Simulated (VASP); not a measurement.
# PrC (F-43m) in VASP: single point with PBE

Aim: the single point of PrC with PBE.

Everything below comes from runs of VASP 6.6.1. Logs are shortened: lines on timing, memory, paths and dates and some standing lists are left out, and cuts for length are marked.

## 1. The structure

Symmetry: F-43m, No. 216, cubic system. The conventional cell has a = 5.319 Å, b = 5.319 Å, c = 5.319 Å, α = 90.00°, β = 90.00°, γ = 90.00°. Pr (site symmetry -43m) has 4 C at 2.30 Å as nearest neighbours. C (site symmetry -43m) has 4 Pr at 2.30 Å as nearest neighbours.

The cell comes from a database or a generator and needn't be the stable form of this composition.

## 2. Single point, PBE, collinear spin, typed start

INCAR reads:

```
SYSTEM = PrC
PREC = Accurate
ENCUT = 520
EDIFF = 1E-6
ISMEAR = 0
SIGMA = 0.05
LREAL = .False.
LASPH = .True.
NELM = 150
ALGO = Fast
ISIF = 2
LWAVE = .False.
LCHARG = .False.
ISPIN = 2
MAGMOM = 1 0
LORBIT = 11
LMAXMIX = 6
GGA = PE
NBANDS = 20
```

KPOINTS reads:

```
regular mesh
0
Gamma
  12 12 12
  0 0 0
```

POSCAR reads:

```
PrC
1.0
    0.0000000000      2.6592753399      2.6592753399
    2.6592753399      0.0000000000      2.6592753399
    2.6592753399      2.6592753399      0.0000000000
Pr C
1 1
Direct
    0.0000000000      0.0000000000      0.0000000000
    0.2500000000      0.2500000000      0.2500000000
```

Potentials or basis: VASP PAW PBE potentials, release 64 (Pr, C).

Command:

```
cat potpaw_PBE.64/Pr/POTCAR potpaw_PBE.64/C/POTCAR > POTCAR
mpirun -np 1 vasp_std > vasp.out
```

OUTCAR:

```text
SYSTEM = PrC
   PREC = Accurate
   ENCUT = 520
   EDIFF = 1E-6
   ISMEAR = 0
   LREAL = .False.
   LASPH = .True.
   NELM = 150
   ISIF = 2
   ISPIN = 2
   LORBIT = 11
   GGA = PE

 ion  position               nearest neighbor table
   1  0.000  0.000  0.000-   2 2.30   2 2.30   2 2.30   2 2.30
   2  0.250  0.250  0.250-   1 2.30   1 2.30   1 2.30   1 2.30

  LATTYP: Found a face centered cubic cell.
 ALAT       =     5.3185506798

  Lattice vectors:

 A1 = (   0.0000000000,   2.6592753399,   2.6592753399)
 A2 = (   2.6592753399,   0.0000000000,   2.6592753399)
 A3 = (   2.6592753399,   2.6592753399,   0.0000000000)

Analysis of symmetry for initial positions (statically):
=====================================================================
 Subroutine PRICEL returns:
 Original cell was already a primitive cell.

 Routine SETGRP: Setting up the symmetry group for a
 face centered cubic supercell.

 Subroutine GETGRP returns: Found 24 space group operations
 (whereof 24 operations were pure point group operations)
 out of a pool of 48 trial point group operations.

The static configuration has the point symmetry T_d .

Analysis of symmetry for dynamics (positions and initial velocities):
=====================================================================
 Subroutine PRICEL returns:
 Original cell was already a primitive cell.

 Routine SETGRP: Setting up the symmetry group for a
 face centered cubic supercell.

 Subroutine GETGRP returns: Found 24 space group operations
 (whereof 24 operations were pure point group operations)
 out of a pool of 48 trial point group operations.

The dynamic configuration has the point symmetry T_d .

Analysis of structural, dynamic, and magnetic symmetry:
=====================================================================
 Subroutine PRICEL returns:
 Original cell was already a primitive cell.

 Routine SETGRP: Setting up the symmetry group for a
 face centered cubic supercell.

 Subroutine GETGRP returns: Found 24 space group operations
 (whereof 24 operations were pure point group operations)
 out of a pool of 48 trial point group operations.

The overall configuration has the point symmetry T_d .

 Subroutine INISYM returns: Found 24 space group operations
 (whereof 24 operations are pure point group operations),
 and found     1 'primitive' translations

----------------------------------------------------------------------------------------

                                     Primitive cell

  volume of cell :      37.6114

  direct lattice vectors                    reciprocal lattice vectors
     0.000000000  2.659275340  2.659275340    -0.188021147  0.188021147  0.188021147
     2.659275340  0.000000000  2.659275340     0.188021147 -0.188021147  0.188021147
     2.659275340  2.659275340  0.000000000     0.188021147  0.188021147 -0.188021147

  length of vectors
     3.760783252  3.760783252  3.760783252     0.325662180  0.325662180  0.325662180

  position of ions in fractional coordinates (direct lattice)
     0.000000000  0.000000000  0.000000000
     0.250000000  0.250000000  0.250000000

  ion indices of the primitive-cell ions
   primitive index   ion index
                 1           1
                 2           2

----------------------------------------------------------------------------------------

 KPOINTS: regular mesh

Automatic generation of k-mesh.
 Grid dimensions read from file:
 generate k-points for:   12   12   12

 Generating k-lattice:

  Cartesian coordinates                     Fractional coordinates (reciprocal lattice)
    -0.015668429  0.015668429  0.015668429     0.083333333  0.000000000  0.000000000
     0.015668429 -0.015668429  0.015668429     0.000000000  0.083333333  0.000000000
     0.015668429  0.015668429 -0.015668429     0.000000000  0.000000000  0.083333333

  Length of vectors
     0.027138515  0.027138515  0.027138515

  Shift w.r.t. Gamma in fractional coordinates (k-lattice)
     0.000000000  0.000000000  0.000000000

 Subroutine IBZKPT returns following result:
 ===========================================

 Found     72 irreducible k-points:

 Following reciprocal coordinates:
            Coordinates               Weight
  0.000000  0.000000  0.000000      1.000000
  0.083333  0.000000  0.000000      8.000000
  0.166667  0.000000  0.000000      8.000000
  0.250000  0.000000  0.000000      8.000000
  0.333333  0.000000  0.000000      8.000000
  0.416667  0.000000  0.000000      8.000000
[... 16 lines left out ...]
  0.500000  0.166667  0.000000     24.000000
 -0.416667  0.166667  0.000000     24.000000
 [... further k-points ...]
   k-points           NKPTS =     72   k-points in BZ     NKDIM =     72   number of bands    NBANDS=     20
   number of dos      NEDOS =    301   number of ions     NIONS =      2
   total plane-waves  NPLWV =  21952
   dimension x,y,z NGX =    28 NGY =   28 NGZ =   28
   dimension x,y,z NGXF=    56 NGYF=   56 NGZF=   56
   ions per type =               1   1
   NGX,Y,Z   is equivalent  to a cutoff of  12.38, 12.38, 12.38 a.u.
   NGXF,Y,Z  is equivalent  to a cutoff of  24.75, 24.75, 24.75 a.u.
 SYSTEM =  PrC
   PREC   = accura    normal or accurate (medium, high low for compatibility)
   ISTART =      0    job   : 0-new  1-cont  2-samecut
   ICHARG =      2    charge: 1-file 2-atom 10-const
   ISPIN  =      2    spin polarized calculation?
   LNONCOLLINEAR =      F non collinear calculations
   LSORBIT =      F    spin-orbit coupling
   LASPH  =      T    aspherical Exc in radial PAW
   ENCUT  =  520.0 eV  38.22 Ry    6.18 a.u.   6.99  6.99  6.99*2*pi/ulx,y,z
   NELM   =    150;   NELMIN=  2; NELMDL= -5     # of ELM steps
   EDIFF  = 0.1E-05   stopping-criterion for ELM
   LREAL  =      F    real-space projection
   EDIFFG = 0.1E-04   stopping-criterion for IOM
   NSW    =      0    number of steps for IOM
   IBRION =     -1    ionic relax: 0-MD 1-quasi-New 2-CG
   NFREE  =      0    steps in history (QN), initial steepest desc. (CG)
   ISIF   =      2    stress and relaxation
   ISYM   =      2    0-nonsym 1-usesym 2-fastsym
   POTIM  = 0.5000    time-step for ionic-motion
   TEBEG  =    0.0;   TEEND  =   0.0 temperature during run
   PSTRESS=    0.0 pullay stress
   NELECT =      17.0000    total number of electrons
   NUPDOWN=      -1.0000    fix difference up-down
   EMIN   =  10.00;   EMAX   =-10.00  energy-range for DOS
   EFERMI =   0.00;   METHOD = LEGACY
   ISMEAR =     0;   SIGMA  =   0.05  broadening in eV -4-tet -1-fermi 0-gaus
   EFERMI_NEDOS =   21; number of points for ismear=-14 and -15
   IALGO  =     68    algorithm
   IMIX   =      4    mixing-type and parameters
     AMIX     =   0.40;   BMIX     =  1.00
     AMIX_MAG =   1.60;   BMIX_MAG =  1.00
  volume/ion in A,a.u.               =      18.81       126.91
  Fermi-wavevector in a.u.,A,eV,Ry     =   1.256371  2.374197 21.476355  1.578468
  Thomas-Fermi vector in A             =   2.390082
   LORBIT       =     11    0 simple, 1 ext, 2 COOP (PROOUT), +10 PAW based schemes
   GGA     = PE    functional components
   LHFCALC =     F    Hartree Fock is set to
   AEXX    =    0.0000 exact exchange contribution
   IVDW    =     0    specifies the selected vdW correction
   LEPSILON=     F    determine dielectric tensor
   LRPA    =     F    only Hartree local field effects (RPA)
 spin polarized calculation
 RMM-DIIS sequential band-by-band and
 Gauss-broadening in eV      SIGMA  =   0.05
  energy-cutoff  :      520.00
  volume of cell :       37.61
 maximum number of plane-waves:      1036
   NGX = 13   NGY = 13   NGZ = 13

 number of electron      16.9999998 magnetization       1.0001245

 Free energy of the ion-electron system (eV)
  ---------------------------------------------------
  ext. energy  EPLUGINS =         0.00000000
  ---------------------------------------------------
  free energy    TOTEN  =       -14.06223669 eV

  energy without entropy =      -14.05385633  energy(sigma->0) =      -14.05804651

 E-fermi :   5.8572     XC(G=0): -10.5944

 val. band max:        5.8530550277   @ k =  -0.3333   0.3333   0.1667
 cond. band min:       5.8583595711   @ k =  -0.3333   0.3333   0.0833
 fundamental gap:      0.0053045434
 Fermi energy:         5.8571868835

 spin component 1

 k-point     1 :       0.0000    0.0000    0.0000
  band No.  band energies     occupation
      1     -29.4091      1.00000
      2     -10.8880      1.00000
      3     -10.8880      1.00000
      4     -10.8880      1.00000
      5      -3.0227      1.00000
      6       3.6619      1.00000
[... 12 lines left out ...]
     19      15.0496      0.00000
     20      15.0496      0.00000
[... 507 lines left out ...]
 k-point    24 :      -0.4167    0.1667    0.0000
  band No.  band energies     occupation
      1     -29.2539      1.00000
      2     -12.2264      1.00000
      3     -11.3428      1.00000
      4     -11.1242      1.00000
      5      -1.6528      1.00000
      6       4.1746      1.00000
[... 12 lines left out ...]
     19      14.2415      0.00000
     20      14.9078      0.00000

 [... further k-points ...]

 spin component 2

 k-point     1 :       0.0000    0.0000    0.0000
  band No.  band energies     occupation
      1     -28.9025      1.00000
      2     -10.5077      1.00000
      3     -10.5077      1.00000
      4     -10.5077      1.00000
      5      -3.1557      1.00000
      6       3.6387      1.00000
[... 12 lines left out ...]
     19      15.2134      0.00000
     20      15.2134      0.00000
[... 507 lines left out ...]
 k-point    24 :      -0.4167    0.1667    0.0000
  band No.  band energies     occupation
      1     -28.7385      1.00000
      2     -11.9288      1.00000
      3     -10.9856      1.00000
      4     -10.7560      1.00000
      5      -1.7627      1.00000
      6       4.1800      1.00000
[... 12 lines left out ...]
     19      14.4420      0.00000
     20      15.0661      0.00000

 [... further k-points ...]

------------------------ aborting loop because EDIFF is reached ----------------------------------------

  FORCE on cell =-STRESS in cart. coord.  units (eV):
  Direction    XX          YY          ZZ          XY          YZ          ZX
  --------------------------------------------------------------------------------------
  -------------------------------------------------------------------------------------
  Total        1.6890304      1.6890304      1.6890304      0.0000000      0.0000000     -0.0000000
  in kB       71.9495566     71.9495566     71.9495566      0.0000000      0.0000000     -0.0000000
  external PRESSURE =      71.9495566 kB  Pullay stress =       0.0000000 kB

 VOLUME and BASIS-vectors are now :
 -----------------------------------------------------------------------------
  energy-cutoff  :      520.00
  volume of cell :       37.61
      direct lattice vectors                 reciprocal lattice vectors
     0.000000000  2.659275340  2.659275340    -0.188021147  0.188021147  0.188021147
     2.659275340  0.000000000  2.659275340     0.188021147 -0.188021147  0.188021147
     2.659275340  2.659275340  0.000000000     0.188021147  0.188021147 -0.188021147

 POSITION                                       TOTAL-FORCE (eV/Angst)
 -----------------------------------------------------------------------------------
      0.00000      0.00000      0.00000         0.000000      0.000000     -0.000000
      1.32964      1.32964      1.32964        -0.000000     -0.000000      0.000000
 -----------------------------------------------------------------------------------
    total drift:                               -0.000000     -0.000000     -0.000000

  FREE ENERGIE OF THE ION-ELECTRON SYSTEM (eV)
  ---------------------------------------------------
  free  energy   TOTEN  =       -14.0622366948 eV

  energy  without entropy=      -14.0538563341  energy(sigma->0) =      -14.05804651

 total charge

# of ion       s       p       d       f       tot
--------------------------------------------------
    1        1.973   5.319   0.827   1.915  10.034
    2        0.941   1.432   0.000   0.000   2.372
--------------------------------------------------
tot          2.914   6.751   0.827   1.915  12.406

 magnetization (x)

# of ion       s       p       d       f       tot
--------------------------------------------------
    1       -0.007  -0.028   0.000   1.084   1.050
    2       -0.007  -0.098   0.000   0.000  -0.105
--------------------------------------------------
tot         -0.014  -0.126   0.000   1.084   0.945
```

It took 3.4 min on 1 thread of Intel Xeon 6975P-C (Granite Rapids), shared host; peak memory 0.25 GiB.

What came out:

```
Free energy                                           : -14.0622 eV
Pressure                                              : 7.2 GPa
Band gap on the k mesh                                : none (metal or under the smearing width)
Net moment                                            : 1.00 μB per cell
Site moments                                          : Pr +1.05; C -0.10 μB
Valence electrons inside the program's atomic spheres : Pr 10.03; C 2.37
```

Caveat: the magnetic or orbital state may not be the lowest; spin-orbit coupling is left out, which moves the levels of the heavy elements; without U or exact exchange the f levels are misplaced, which can close gaps and shift moments and volumes.
